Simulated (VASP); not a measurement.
# LaGaTe3 (Pm-3m) in VASP: further runs, part 2 of 2

VASP 6.6.1.

### Step 5. Single point, PBEsol

This run uses another cell than the first one, of 29.89 Å³/atom.

INCAR

```
SYSTEM = LaGaTe3
ALGO = Normal ; EDIFF = 1E-6
ENCUT = 500 ; GGA = PS
GGA_COMPAT = .False. ; ISIF = 2
ISMEAR = 0 ; LASPH = .True.
LCHARG = .True. ; LELF = .True.
LMAXMIX = 6 ; LREAL = .False.
LVHAR = .True. ; LWAVE = .False.
NBANDS = 29 ; NELM = 200
PREC = Accurate ; SIGMA = 0.02
```

KPOINTS

```
k-points
0
Gamma
  4 4 4
  0 0 0
```

POSCAR

```
LaGaTe3
1.0
    5.3070572190      0.0000000000      0.0000000000
    0.0000000000      5.3070572190      0.0000000000
    0.0000000000      0.0000000000      5.3070572190
La Ga Te
1 1 3
Direct
    0.0000000000      0.0000000000      0.0000000000
    0.5000000000      0.5000000000      0.5000000000
    0.5000000000      0.5000000000      0.0000000000
    0.0000000000      0.5000000000      0.5000000000
    0.5000000000      0.0000000000      0.5000000000
```

Command:

```bash
$ cat potpaw_PBE.64/La/POTCAR potpaw_PBE.64/Ga_d/POTCAR potpaw_PBE.64/Te/POTCAR > POTCAR
$ mpirun -np 1 vasp_std > vasp.out
```

Run time: 63 s. Hardware: 1 thread of Intel Xeon 8481C, shared host; peak memory 0.27 GiB.

The run converged. Its results:

```
Free energy            : -21.7736 eV
Pressure               : 0.0 GPa
Band gap on the k mesh : zero (bands 21 and 22 overlap by 1.07 eV)
```

Levels at points of the mesh, in eV from the Fermi level:
| k point | band 17 | band 18 | band 19 | band 20 | band 21 | band 22 | band 23 | band 24 | band 25 | band 26 |
| --- | --- | --- | --- | --- | --- | --- | --- | --- | --- | --- |
| (0.00, 0.00, 0.00) | -1.02 | -1.02 | -1.02 | -0.21 | -0.21 | -0.21 | 0.93 | 0.93 | 1.27 | 1.28 |
| (0.50, 0.00, 0.00) | -2.24 | -1.84 | -1.84 | -0.94 | -0.94 | 1.17 | 1.25 | 1.29 | 1.29 | 1.31 |
| (0.50, 0.50, 0.00) | -2.32 | -1.84 | -1.84 | 0.09 | 0.38 | 1.23 | 1.23 | 1.28 | 1.31 | 1.32 |
| (0.50, 0.50, 0.50) | 0.15 | 0.15 | 0.55 | 0.55 | 0.55 | 1.27 | 1.27 | 1.27 | 1.28 | 1.43 |

Caveat: the PAW data sets were made with another functional, which shifts forces and pressure a little; spin-orbit coupling is left out, which moves the levels of the heavy elements.

### Step 6. Single point, PBEsol

This run uses another cell than the first one, of 30.19 Å³/atom.

INCAR

```
SYSTEM = LaGaTe3
ALGO = Normal ; EDIFF = 1E-6
ENCUT = 500 ; GGA = PS
GGA_COMPAT = .False. ; ISIF = 2
ISMEAR = 0 ; LASPH = .True.
LCHARG = .False. ; LMAXMIX = 6
LREAL = .False. ; LWAVE = .False.
NBANDS = 29 ; NELM = 200
PREC = Accurate ; SIGMA = 0.02
```

KPOINTS is that of step 5.

POSCAR, as its differences from that of step 5:

```diff
@@ -2,5 +2,5 @@
 1.0
-    5.3070572190      0.0000000000      0.0000000000
-    0.0000000000      5.3070572190      0.0000000000
-    0.0000000000      0.0000000000      5.3070572190
+    5.3246887678      0.0000000000      0.0000000000
+    0.0000000000      5.3246887678      0.0000000000
+    0.0000000000      0.0000000000      5.3246887678
 La Ga Te
```

Potentials or basis: VASP PAW PBE potentials, release 64 (La, Ga_d, Te).

Command:

```bash
$ cat potpaw_PBE.64/La/POTCAR potpaw_PBE.64/Ga_d/POTCAR potpaw_PBE.64/Te/POTCAR > POTCAR
$ mpirun -np 1 vasp_std > vasp.out
```

OUTCAR:

```text
SYSTEM = LaGaTe3
   EDIFF = 1E-6
   ENCUT = 500
   GGA = PS
   ISIF = 2
   ISMEAR = 0
   LASPH = .True.
   LREAL = .False.
   NELM = 200
   PREC = Accurate

 ion  position               nearest neighbor table
   1  0.000  0.000  0.000-
   2  0.500  0.500  0.500-   3 2.66   4 2.66   5 2.66   3 2.66   5 2.66   4 2.66
   3  0.500  0.500  0.000-   2 2.66   2 2.66
   4  0.000  0.500  0.500-   2 2.66   2 2.66
   5  0.500  0.000  0.500-   2 2.66   2 2.66

  LATTYP: Found a simple cubic cell.
[... 505 lines left out ...]
  --------------------------------------------------------------------------------------
  -------------------------------------------------------------------------------------
  Total       -0.4653832     -0.4653832     -0.4653832      0.0000000     -0.0000000     -0.0000000
  in kB       -4.9389954     -4.9389954     -4.9389954      0.0000000     -0.0000000     -0.0000000
  external PRESSURE =      -4.9389954 kB  Pullay stress =       0.0000000 kB

 VOLUME and BASIS-vectors are now :
 -----------------------------------------------------------------------------
  energy-cutoff  :      500.00
  volume of cell :      150.97
      direct lattice vectors                 reciprocal lattice vectors
     5.324688768  0.000000000  0.000000000     0.187804404  0.000000000  0.000000000
     0.000000000  5.324688768  0.000000000     0.000000000  0.187804404  0.000000000
     0.000000000  0.000000000  5.324688768     0.000000000  0.000000000  0.187804404

 POSITION                                       TOTAL-FORCE (eV/Angst)
 -----------------------------------------------------------------------------------
      0.00000      0.00000      0.00000         0.000000      0.000000      0.000000
      2.66234      2.66234      2.66234         0.000000      0.000000      0.000000
      2.66234      2.66234      0.00000         0.000000      0.000000      0.000000
      0.00000      2.66234      2.66234         0.000000      0.000000      0.000000
      2.66234      0.00000      2.66234         0.000000      0.000000      0.000000
 -----------------------------------------------------------------------------------
    total drift:                               -0.000000      0.000000     -0.000000

  FREE ENERGIE OF THE ION-ELECTRON SYSTEM (eV)
  ---------------------------------------------------
  free  energy   TOTEN  =       -21.7714854384 eV

  energy  without entropy=      -21.7695571025  energy(sigma->0) =      -21.77052127
```

stdout:

```text
POSCAR found type information on POSCAR LaGaTe
 POSCAR found :  3 types and       5 ions
 scaLAPACK will be used
 -----------------------------------------------------------------------------
|                                                                             |
|                                                                             |
|     You enforced a specific xc type in the INCAR file but a different       |
|     I HOPE YOU KNOW WHAT YOU ARE DOING!                                     |
|                                                                             |
 -----------------------------------------------------------------------------

 LDA part: xc-table for (Slater+PW92), standard interpolation
 POSCAR, INCAR and KPOINTS ok, starting setup
 FFT: planning ... GRIDC
 FFT: planning ... GRID_SOFT
 FFT: planning ... GRID
 WAVECAR not read
 entering main loop
```

It took 68 s on 1 thread of AMD EPYC (Zen 4), shared host; peak memory 0.24 GiB.

Results:

* Free energy: -21.7715 eV
* Pressure: -0.5 GPa
* Band gap on the k mesh: zero (bands 21 and 22 overlap by 1.05 eV)

Caveat: the PAW data sets were made with another functional, which shifts forces and pressure a little; spin-orbit coupling is left out, which moves the levels of the heavy elements.

### Step 7. Summary

```tsv
task	cell	k mesh	gap on the mesh (eV)	pressure (GPa)
single point	a = 5.317 Å, 5 atoms	5 × 5 × 5	none	0.1
single point	a = 5.307 Å, 5 atoms	4 × 4 × 4	none	0.0
relaxation of cell and atoms	relaxed from a = 5.317 Å, 5 atoms	4 × 4 × 4	none	0.0
single point	a = 5.325 Å, 5 atoms	4 × 4 × 4	none	-0.5
```

Alike in all rows: level PBEsol; potentials or basis VASP PAW PBE potentials, release 64 (La, Ga_d, Te); no spin polarisation; cutoff (eV) 500; smearing gaussian 0.02 eV.

Caveats: the PAW data sets were made with another functional, which shifts forces and pressure a little; spin-orbit coupling is left out, which moves the levels of the heavy elements.

Absolute energies hang on the potentials; compare differences alone.
